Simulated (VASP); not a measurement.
These are PBE GGA with D3 dispersion (Becke-Johnson damping), VASP's PBE PAW potentials (set 64) (plane waves; VASP) values and carry that method's errors.

VASP ran on this input.

INCAR:
```
ALGO = Normal
EDIFF = 1E-6
EDIFFG = -0.02
ENCUT = 520
GGA = PE
IBRION = 2
ISIF = 2
ISMEAR = 0
IVDW = 12
LASPH = .True.
LCHARG = .False.
LREAL = .False.
LWAVE = .False.
NELM = 100
NSW = 30
PREC = Accurate
SIGMA = 0.05
SYSTEM = BN bilayer
```

KPOINTS:
```
Automatic mesh
0
Gamma
12 12 1
0 0 0
```

POSCAR:
```
BN bilayer
1
    2.4078578084     0.0000000000     0.0000000000
   -1.2039289043     2.0852664084     0.0000000000
    0.0000000000     0.0000000000    19.2655447973
B N
2 2
Direct
  0.6666670000   0.3333330000   0.4139105422
  0.3333330000   0.6666670000   0.5860894578
  0.3333330000   0.6666670000   0.4137975857
  0.6666670000   0.3333330000   0.5862024143
```

POTCAR, in this order: B N (PBE.64 set). Program: vasp_std.

The run wrote:

OSZICAR:
```
       N       E                     dE             d eps       ncg     rms          rms(c)
DAV:   1     0.137601199138E+03    0.13760E+03   -0.69778E+03   456   0.107E+03
DAV:   2    -0.256276360636E+02   -0.16323E+03   -0.14749E+03   768   0.253E+02
DAV:   3    -0.391021504499E+02   -0.13475E+02   -0.13402E+02   584   0.910E+01
DAV:   4    -0.393785028949E+02   -0.27635E+00   -0.27597E+00   588   0.152E+01
DAV:   5    -0.393848502522E+02   -0.63474E-02   -0.63463E-02   584   0.210E+00    0.125E+01
DAV:   6    -0.353854415444E+02    0.39994E+01   -0.85846E+00   576   0.246E+01    0.575E+00
DAV:   7    -0.348852633896E+02    0.50018E+00   -0.10368E+00   580   0.802E+00    0.341E+00
DAV:   8    -0.347248377621E+02    0.16043E+00   -0.44638E-01   564   0.520E+00    0.609E-01
DAV:   9    -0.347161858300E+02    0.86519E-02   -0.31056E-02   548   0.152E+00    0.231E-01
DAV:  10    -0.347100708377E+02    0.61150E-02   -0.32090E-03   588   0.461E-01    0.801E-02
DAV:  11    -0.347073672713E+02    0.27036E-02   -0.24935E-03   564   0.370E-01    0.803E-02
DAV:  12    -0.347077793455E+02   -0.41207E-03   -0.94163E-04   520   0.195E-01    0.236E-02
DAV:  13    -0.347083478470E+02   -0.56850E-03   -0.21011E-04   504   0.106E-01    0.233E-02
DAV:  14    -0.347085793738E+02   -0.23153E-03   -0.41974E-05   524   0.501E-02    0.773E-03
DAV:  15    -0.347088356758E+02   -0.25630E-03   -0.35740E-05   520   0.330E-02    0.508E-03
DAV:  16    -0.347089358247E+02   -0.10015E-03   -0.82016E-06   508   0.162E-02    0.453E-03
DAV:  17    -0.347090036555E+02   -0.67831E-04   -0.50998E-06   520   0.113E-02    0.145E-03
DAV:  18    -0.347090285014E+02   -0.24846E-04   -0.65132E-07   416   0.559E-03    0.109E-03
DAV:  19    -0.347090335625E+02   -0.50611E-05   -0.12016E-07   384   0.253E-03    0.875E-04
DAV:  20    -0.347090350231E+02   -0.14606E-05   -0.52809E-08   348   0.170E-03    0.127E-04
DAV:  21    -0.347090351379E+02   -0.11479E-06   -0.61651E-09   384   0.804E-04
   1 F= -.35168836E+02 E0= -.35168836E+02  d E =-.351688E+02
```

OUTCAR:
```
------------------------ aborting loop because EDIFF is reached ----------------------------------------
 Edisp (eV)   -0.45980
  FORCE on cell =-STRESS in cart. coord.  units (eV):
  Direction    XX          YY          ZZ          XY          YZ          ZX
  --------------------------------------------------------------------------------------
  Total      10.94288    10.94288    -0.02954    -0.00000     0.00000    -0.00000
  in kB     181.24605   181.24611    -0.48932    -0.00000     0.00000    -0.00000
  external pressure =      120.67 kB  Pullay stress =        0.00 kB
  volume of cell :       96.73
      direct lattice vectors                 reciprocal lattice vectors
     2.407857808  0.000000000  0.000000000     0.415306916  0.239777516  0.000000000
    -1.203928904  2.085266408  0.000000000     0.000000000  0.479555032  0.000000000
     0.000000000  0.000000000 19.265544797     0.000000000  0.000000000  0.051906137
 POSITION                                       TOTAL-FORCE (eV/Angst)
 -----------------------------------------------------------------------------------
      1.20393      0.69509      7.97421        -0.000000      0.000000     -0.012159
     -0.00000      1.39018     11.29133         0.000000      0.000000      0.012159
     -0.00000      1.39018      7.97204        -0.000000      0.000000      0.007317
      1.20393      0.69509     11.29351         0.000000      0.000000     -0.007317
 -----------------------------------------------------------------------------------
    total drift:                                0.000000     -0.000000      0.000000
  FREE ENERGIE OF THE ION-ELECTRON SYSTEM (eV)
  ---------------------------------------------------
  free  energy   TOTEN  =       -35.1688363375 eV

  energy  without entropy=      -35.1688363375  energy(sigma->0) =      -35.16883634

 reached required accuracy - stopping structural energy minimisation
```
(Selected blocks of OUTCAR.)

The cell holds a wide vacuum, so values per volume refer to the whole cell.

The cell is a sheet with vacuum, built from a generated structure.
